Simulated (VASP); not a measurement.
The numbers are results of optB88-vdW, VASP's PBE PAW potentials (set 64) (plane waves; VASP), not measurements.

VASP input:

INCAR:
```
! general
SYSTEM   = SrTe
PREC     = Accurate
ENCUT    = 520
LREAL    = .FALSE.   ! projection in real space or not
LASPH    = .TRUE.   ! aspherical one-centre terms
ICHARG   = 11   ! fixed density

! electronic loop
EDIFF    = 1E-7   ! SCF stop (eV)
NELM     = 100   ! most electronic steps
ALGO     = Normal
LMAXMIX  = 4

! smearing
ISMEAR   = 0
SIGMA    = 0.05   ! width (eV)

! functional
GGA      = BO
LUSE_VDW = .TRUE.
AGGAC    = 0.0
PARAM1   = 0.1833333333
PARAM2   = 0.22

! output
LWAVE    = .FALSE.
LCHARG   = .FALSE.
LORBIT   = 11
```

File POSCAR:
```
SrTe
1
    0.0000000000     3.3403567569     3.3403567569
    3.3403567569    -0.0000000000     3.3403567569
    3.3403567569     3.3403567569    -0.0000000000
Sr Te
1 1
Direct
  0.0000000000   0.0000000000   0.0000000000
  0.5000000000   0.5000000000   0.5000000000
```

### KPOINTS
```
k-points along high-symmetry lines
15
Line-mode
Reciprocal
  0.000000   0.000000   0.000000 ! GAMMA
  0.500000   0.000000   0.500000 ! X

  0.500000   0.000000   0.500000 ! X
  0.625000   0.250000   0.625000 ! U

  0.375000   0.375000   0.750000 ! K
  0.000000   0.000000   0.000000 ! GAMMA

  0.000000   0.000000   0.000000 ! GAMMA
  0.500000   0.500000   0.500000 ! L

  0.500000   0.500000   0.500000 ! L
  0.500000   0.250000   0.750000 ! W

  0.500000   0.250000   0.750000 ! W
  0.500000   0.000000   0.500000 ! X
```

POTCAR, in this order: Sr_sv Te (PBE.64 set). Program: vasp_std. Read from the step before: CHGCAR.

The resulting files:

File OSZICAR:
```
       N       E                     dE             d eps       ncg     rms          rms(c)
DAV:   1     0.765999511876E+02    0.76600E+02   -0.70452E+03  2160   0.115E+03
DAV:   2     0.189161764345E+01   -0.74708E+02   -0.69842E+02  2560   0.206E+02
DAV:   3    -0.288912306375E+01   -0.47807E+01   -0.46927E+01  3096   0.453E+01
DAV:   4    -0.309855149431E+01   -0.20943E+00   -0.20906E+00  3208   0.913E+00
DAV:   5    -0.310194038262E+01   -0.33889E-02   -0.33883E-02  2940   0.117E+00
DAV:   6    -0.310201582539E+01   -0.75443E-04   -0.75441E-04  3080   0.145E-01
DAV:   7    -0.310201656766E+01   -0.74226E-06   -0.74227E-06  3036   0.167E-02
DAV:   8    -0.310201658036E+01   -0.12699E-07   -0.12682E-07  2432   0.209E-03
   1 F= -.31020166E+01 E0= -.31020166E+01  d E =-.237583E-21
```

### OUTCAR
```
 val. band max:        2.6759190612   @ k =   0.0000   0.0000   0.0000

 cond. band min:       4.4343255270   @ k =   0.5000   0.0000   0.5000



 k-point     1 :       0.0000    0.0000    0.0000
  band No.  band energies     occupation
      1     -32.1176      2.00000
      2     -14.0819      2.00000
      3     -14.0819      2.00000
      4     -14.0819      2.00000
      5      -7.2974      2.00000
      6       2.6759      2.00000
      7       2.6759      2.00000
      8       2.6759      2.00000
      9       5.5267      0.00000
     10       5.9521      0.00000
     11       5.9521      0.00000
     12       5.9521      0.00000

 k-point     2 :       0.0357    0.0000    0.0357
  band No.  band energies     occupation
      1     -32.1176      2.00000
      2     -14.0834      2.00000
      3     -14.0823      2.00000
      4     -14.0823      2.00000
      5      -7.2882      2.00000
      6       2.5697      2.00000
      7       2.6574      2.00000
      8       2.6574      2.00000
      9       5.6108      0.00000
     10       5.9209      0.00000
     11       5.9998      0.00000
     12       5.9998      0.00000

 k-point     3 :       0.0714    0.0000    0.0714
  band No.  band energies     occupation
      1     -32.1174      2.00000
      2     -14.0875      2.00000
      3     -14.0835      2.00000
      4     -14.0835      2.00000
      5      -7.2614      2.00000
      6       2.3035      2.00000
      7       2.6056      2.00000
      8       2.6056      2.00000
      9       5.7896      0.00000
     10       5.8327      0.00000
     11       6.1382      0.00000
     12       6.1382      0.00000

 k-point     4 :       0.1071    0.0000    0.1071
  band No.  band energies     occupation
      1     -32.1170      2.00000
      2     -14.0941      2.00000
      3     -14.0854      2.00000
      4     -14.0854      2.00000
      5      -7.2196      2.00000
      6       1.9685      2.00000
      7       2.5301      2.00000
...
```

The density is held fixed in this step, so its total energy and stress have no physical meaning. Unless said otherwise, spin-orbit coupling is left out, though it shifts the bands of the heavy elements here.

The compound is SrTe in the rock salt structure. It was relaxed first.
